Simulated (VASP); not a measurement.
A convergence study with VASP on NaI (rock salt): one setting is varied, all else stays as given below, so the limit is that of these other settings. The cell's lengths are 1 % over those of the tabulated start and one atom is moved, so it is off equilibrium.

```yaml
crystal:
  lattice:
    - [0.00000, 3.26735, 3.26735]
    - [3.26735, 0.00000, 3.26735]
    - [3.26735, 3.26735, 0.00000]
  atoms:
    - { symbol: Na, position: [0.00000, 0.00000, 0.00000] }
    - { symbol: I, position: [0.49073, 0.50927, 0.50927] }
```

These are PBE GGA, VASP's PBE PAW potentials (set 64) (plane waves; VASP) values and carry that method's errors. The tightest run used: 1000 eV cut-off, 8×8×8 Γ-centred mesh, Gaussian smearing of 0.050 eV, potentials Na_pv I.

Unless said otherwise, spin-orbit coupling is left out, though it shifts the bands of the heavy elements here. Gaps are read on the run's mesh, which can miss a band edge.

```csv
setting,E (eV/atom),pressure (GPa),gap on the mesh (eV),plane waves
ENCUT = 150,-0.5285,-78.62,3.482,303
ENCUT = 200,-2.5493,-11.86,3.550,464
ENCUT = 250,-2.6887,-1.36,3.562,638
```

Task: These are the cheaper rows. Estimate the results at ENCUT = 1000, and how far the last row shown lies from them.

Result: 
| quantity | tightest run | last row shown is off by |
|---|---|---|
| E (eV/atom) | -2.6930 | 0.0043 |
| pressure (GPa) | 0.00 | -1.36 |
| gap on the mesh (eV) | 3.568 | -0.005 |

Left out are rungs that failed or repeat a setting and relaxations that didn't move; long series are thinned to 24 rows.

The compound is NaI in the rock salt structure. The cell was not relaxed at this level, it is distorted from the ideal structure.
